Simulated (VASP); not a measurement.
Method: LDA (Ceperley-Alder, Perdew-Zunger), VASP's LDA PAW potentials (set 64) (plane waves; VASP).

The input files of a VASP run:

File KPOINTS:
```
kpoints
0
gamma
  14 14 14
0 0 0
```

### POSCAR
```
Ag
1.0
  0.0000000000   2.0124332856   2.0124332856
  2.0124332856   0.0000000000   2.0124332856
  2.0124332856   2.0124332856   0.0000000000
Ag
1
Cart
  0.0000000000   0.0000000000   0.0000000000
```

### INCAR
```
ALGO=Normal
EDIFF=1E-8
EDIFFG=-0.001
ENCUT=400
IBRION=1
ISIF=2
ISMEAR=1
LASPH=.TRUE.
LCHARG=.FALSE.
LMAXMIX=4
LREAL=.FALSE.
LWAVE=.FALSE.
NELM=100
NSW=30
PREC=Accurate
SIGMA=0.1
SYSTEM=Ag
```

POTCAR, in this order: Ag (LDA.64 set). Program: vasp_std.

The resulting files:

OUTCAR:
```
 ion  position               nearest neighbor table
   1  0.000  0.000  0.000-
  LATTYP: Found a face centered cubic cell.
 ALAT       =     4.0248665712
 Subroutine PRICEL returns:
 Original cell was already a primitive cell.
 Subroutine GETGRP returns: Found 48 space group operations
The static configuration has the point symmetry O_h .
The dynamic configuration has the point symmetry O_h .
 Subroutine INISYM returns: Found 48 space group operations
 Subroutine IBZKPT returns following result:
 Found    104 irreducible k-points:

 Following reciprocal coordinates:
            Coordinates               Weight
  0.000000  0.000000  0.000000      1.000000
  0.071429  0.000000  0.000000      8.000000
  0.142857  0.000000  0.000000      8.000000
  0.214286  0.000000  0.000000      8.000000
  0.285714  0.000000  0.000000      8.000000
  0.357143  0.000000  0.000000      8.000000
  0.428571  0.000000  0.000000      8.000000
  0.500000  0.000000  0.000000      4.000000
  0.071429  0.071429  0.000000      6.000000
  0.142857  0.071429  0.000000     24.000000
...
```

OSZICAR:
```
       N       E                     dE             d eps       ncg     rms          rms(c)
DAV:   1     0.338787092979E+02    0.33879E+02   -0.49231E+03  2008   0.891E+02
DAV:   2    -0.383603857633E+01   -0.37715E+02   -0.36152E+02  1959   0.183E+02
DAV:   3    -0.410621181348E+01   -0.27017E+00   -0.27012E+00  2294   0.186E+01
DAV:   4    -0.410669682299E+01   -0.48501E-03   -0.48500E-03  2098   0.707E-01
DAV:   5    -0.410669937542E+01   -0.25524E-05   -0.25511E-05  2128   0.475E-02    0.618E+00
DAV:   6    -0.379790621588E+01    0.30879E+00   -0.14636E+00  1901   0.130E+01    0.379E+00
DAV:   7    -0.378513027070E+01    0.12776E-01   -0.11534E-02  1975   0.109E+00    0.207E+00
DAV:   8    -0.378018774352E+01    0.49425E-02   -0.92639E-04  1919   0.313E-01    0.719E-02
DAV:   9    -0.378019933267E+01   -0.11589E-04   -0.83702E-06  2186   0.237E-02    0.867E-03
DAV:  10    -0.378019957254E+01   -0.23987E-06   -0.18865E-06  2030   0.132E-02    0.432E-03
DAV:  11    -0.378019955602E+01    0.16521E-07   -0.47486E-08  2065   0.216E-03    0.534E-04
DAV:  12    -0.378019955691E+01   -0.89108E-09   -0.11259E-09  1013   0.384E-04
   1 F= -.37801996E+01 E0= -.37802744E+01  d E =-.378020E+01
```

**OUTCAR**
```
------------------------ aborting loop because EDIFF is reached ----------------------------------------
  FORCE on cell =-STRESS in cart. coord.  units (eV):
  Direction    XX          YY          ZZ          XY          YZ          ZX
  --------------------------------------------------------------------------------------
  Total       -0.2727598     -0.2727598     -0.2727598      0.0000000      0.0000000      0.0000000
  in kB      -26.8099781    -26.8099781    -26.8099781      0.0000000      0.0000000      0.0000000
  external PRESSURE =     -26.8099781 kB  Pullay stress =       0.0000000 kB
  volume of cell :       16.30
      direct lattice vectors                 reciprocal lattice vectors
     0.000000000  2.012433286  2.012433286    -0.248455441  0.248455441  0.248455441
     2.012433286  0.000000000  2.012433286     0.248455441 -0.248455441  0.248455441
     2.012433286  2.012433286  0.000000000     0.248455441  0.248455441 -0.248455441
 POSITION                                       TOTAL-FORCE (eV/Angst)
 -----------------------------------------------------------------------------------
      0.00000      0.00000      0.00000         0.000000      0.000000      0.000000
 -----------------------------------------------------------------------------------
    total drift:                               -0.000000     -0.000000     -0.000000
  FREE ENERGIE OF THE ION-ELECTRON SYSTEM (eV)
  ---------------------------------------------------
  free  energy   TOTEN  =        -3.7801995569 eV

  energy  without entropy=       -3.7804241499  energy(sigma->0) =       -3.78027442

 reached required accuracy - stopping structural energy minimisation
```
(Selected blocks of OUTCAR.)

The compound is Ag in the fcc structure. This cell is one point of a volume scan, at 1.02 of the reference volume. The start is the result of an earlier pass.
